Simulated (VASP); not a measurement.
OSZICAR of a VASP run on Mg$_{2}$Si (antifluorite):

OSZICAR:
```
       N       E                     dE             d eps       ncg     rms          rms(c)
DAV:   1     0.104399722969E+02    0.10440E+02   -0.28744E+03   256   0.727E+02
DAV:   2    -0.526617351067E+01   -0.15706E+02   -0.14897E+02   384   0.690E+01
DAV:   3    -0.555311211871E+01   -0.28694E+00   -0.28694E+00   360   0.108E+01
DAV:   4    -0.555401173716E+01   -0.89962E-03   -0.89962E-03   376   0.709E-01
DAV:   5    -0.555401319534E+01   -0.14582E-05   -0.14581E-05   368   0.256E-02    0.354E+00
DAV:   6    -0.505950313735E+01    0.49451E+00   -0.12723E+00   280   0.482E+00    0.200E+00
DAV:   7    -0.500027566081E+01    0.59227E-01   -0.42639E-01   328   0.301E+00    0.980E-01
DAV:   8    -0.500414832141E+01   -0.38727E-02   -0.11316E-02   288   0.943E-01    0.213E-01
DAV:   9    -0.500415926095E+01   -0.10940E-04   -0.94062E-05   392   0.743E-02    0.137E-01
DAV:  10    -0.500424125981E+01   -0.81999E-04   -0.16227E-04   280   0.887E-02    0.332E-02
DAV:  11    -0.500423821882E+01    0.30410E-05   -0.50915E-06   328   0.120E-02    0.188E-02
DAV:  12    -0.500423735816E+01    0.86065E-06   -0.14051E-05   272   0.181E-02    0.384E-03
DAV:  13    -0.500423736300E+01   -0.48325E-08   -0.75292E-07   272   0.519E-03
   1 F= -.50042374E+01 E0= -.50042256E+01  d E =-.234823E-04
```

Task: Which electronic solver shows in the log?

Result: It is blocked Davidson (ALGO = Normal, or the opening steps of other solvers). The INCAR had ALGO = Normal.

Task: Can the final energy be trusted as converged?

Result: The calculation finished and met its thresholds. It stopped with EDIFF = 1E-7, NELM = 100 (optB86b-vdW, plane waves, VASP's PBE PAW potentials (set 64)).

The compound is Mg2Si in the antifluorite structure. This cell is one point of a volume scan, at 0.97 of the reference volume.
